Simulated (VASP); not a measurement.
Method: LDA (Ceperley-Alder, Perdew-Zunger), VASP's LDA PAW potentials (set 64) (plane waves; VASP).

The input files of a VASP run:

**KPOINTS**
```
K-points
0
gamma
  10 10 7
```

**INCAR**
```
SYSTEM=MnSb
PREC=Accurate; ENCUT=520; LREAL=F
LASPH=T
EDIFF=1E-7; NELM=100; ALGO=Normal
LMAXMIX=4
ISMEAR=-5
MAGMOM=2*2.1 2*-0.1
ISPIN=2
ISIF=2
LWAVE=F; LCHARG=T; LORBIT=11
NEDOS=601
LEFG=T
```

### POSCAR
```
MnSb
1
    1.9519575609    -3.3808897382    -0.0000000000
    1.9519575609     3.3808897382     0.0000000000
    0.0000000000     0.0000000000     5.2828876825
Mn Sb
2 2
Direct
  0.0000000000   1.0000000000   0.5000000000
  0.0000000000   1.0000000000   1.0000000000
  0.3333330000   0.6666670000   0.2500000000
  0.6666670000   0.3333330000   0.7500000000
```

POTCAR, in this order: Mn_pv Sb (LDA.64 set). Program: vasp_std.

The run wrote:

**OSZICAR**
```
       N       E                     dE             d eps       ncg     rms          rms(c)
DAV:   1     0.330872822939E+03    0.33087E+03   -0.19312E+04  5920   0.157E+03
DAV:   2    -0.135664013651E+02   -0.34444E+03   -0.33522E+03  5624   0.428E+02
DAV:   3    -0.310014930949E+02   -0.17435E+02   -0.16912E+02  6768   0.106E+02
DAV:   4    -0.313775887322E+02   -0.37610E+00   -0.37530E+00  5736   0.156E+01
DAV:   5    -0.313863593416E+02   -0.87706E-02   -0.87716E-02  6576   0.269E+00    0.163E+01
DAV:   6    -0.325916655375E+02   -0.12053E+01   -0.34271E+01  6056   0.593E+01    0.171E+01
DAV:   7    -0.294975495615E+02    0.30941E+01   -0.15309E+01  5872   0.419E+01    0.620E+00
DAV:   8    -0.294799721394E+02    0.17577E-01   -0.75666E-01  5544   0.490E+00    0.227E+00
DAV:   9    -0.294573614305E+02    0.22611E-01   -0.12288E-01  6128   0.320E+00    0.847E-01
DAV:  10    -0.294591167328E+02   -0.17553E-02   -0.67166E-03  5760   0.671E-01    0.540E-01
DAV:  11    -0.294599971590E+02   -0.88043E-03   -0.24968E-03  6328   0.386E-01    0.241E-01
DAV:  12    -0.294598703623E+02    0.12680E-03   -0.33957E-04  5728   0.136E-01    0.133E-01
DAV:  13    -0.294597899905E+02    0.80372E-04   -0.79570E-05  6264   0.625E-02    0.491E-02
DAV:  14    -0.294597821087E+02    0.78818E-05   -0.46175E-06  5792   0.173E-02    0.291E-02
DAV:  15    -0.294597666274E+02    0.15481E-04   -0.83346E-07  6264   0.853E-03    0.135E-02
DAV:  16    -0.294597586316E+02    0.79958E-05   -0.29446E-07  4712   0.448E-03    0.493E-03
DAV:  17    -0.294597586133E+02    0.18320E-07   -0.24265E-08  2824   0.155E-03
   1 F= -.29459759E+02 E0= -.29459759E+02  d E =0.000000E+00  mag=     4.2245
```

**OUTCAR**
```
------------------------ aborting loop because EDIFF is reached ----------------------------------------
  FORCE on cell =-STRESS in cart. coord.  units (eV):
  Direction    XX          YY          ZZ          XY          YZ          ZX
  --------------------------------------------------------------------------------------
  Total       -0.0633972     -0.0633972     -0.0140995      0.0000000      0.0000000      0.0000000
  in kB       -1.4567255     -1.4567256     -0.3239756      0.0000000      0.0000000      0.0000000
  external PRESSURE =      -1.0791422 kB  Pullay stress =       0.0000000 kB
  volume of cell :       69.73
      direct lattice vectors                 reciprocal lattice vectors
     1.951957561 -3.380889738  0.000000000     0.256153110 -0.147890064  0.000000000
     1.951957561  3.380889738  0.000000000     0.256153110  0.147890064  0.000000000
     0.000000000  0.000000000  5.282887683     0.000000000  0.000000000  0.189290415
 POSITION                                       TOTAL-FORCE (eV/Angst)
 -----------------------------------------------------------------------------------
      0.00000      0.00000      2.64144         0.000000     -0.000000      0.000000
      0.00000      0.00000      0.00000         0.000000     -0.000000      0.000000
      1.95196      1.12697      1.32072        -0.000000     -0.000000      0.000000
      1.95196     -1.12697      3.96217        -0.000000      0.000000     -0.000000
 -----------------------------------------------------------------------------------
    total drift:                                0.000000      0.000000      0.000000
  FREE ENERGIE OF THE ION-ELECTRON SYSTEM (eV)
  ---------------------------------------------------
  free  energy   TOTEN  =       -29.4597586133 eV

  energy  without entropy=      -29.4597586133  energy(sigma->0) =      -29.45975861

 total charge

# of ion       s       p       d       tot
------------------------------------------
    1        0.320   6.286   5.259  11.865
    2        0.320   6.286   5.259  11.865
    3        1.120   1.349   0.085   2.553
    4        1.120   1.349   0.085   2.553
--------------------------------------------------
tot          2.880  15.270  10.687  28.836

 magnetization (x)

# of ion       s       p       d       tot
------------------------------------------
    1        0.018   0.017   2.093   2.128
    2        0.018   0.017   2.093   2.128
    3       -0.009  -0.077   0.005  -0.081
    4       -0.009  -0.077   0.005  -0.081
--------------------------------------------------
tot          0.018  -0.120   4.197   4.095

 Electric field gradients after diagonalization (V/A^2)
 (convention: |V_zz| > |V_xx| > |V_yy|)
----------------------------------------------------------------------
 ion       V_xx      V_yy      V_zz     asymmetry (V_yy - V_xx)/ V_zz
----------------------------------------------------------------------
   1      28.382    28.371   -56.752       0.000
   2      28.382    28.371   -56.752       0.000
   3     -43.686   -43.686    87.372       0.000
   4     -43.686   -43.686    87.372       0.000
```
(Selected blocks of OUTCAR.)

For a metal the tetrahedron method with Blöchl corrections gives inexact stress and forces.

The compound is MnSb in the NiAs type structure. It was relaxed first, which changed the volume by -18 %.
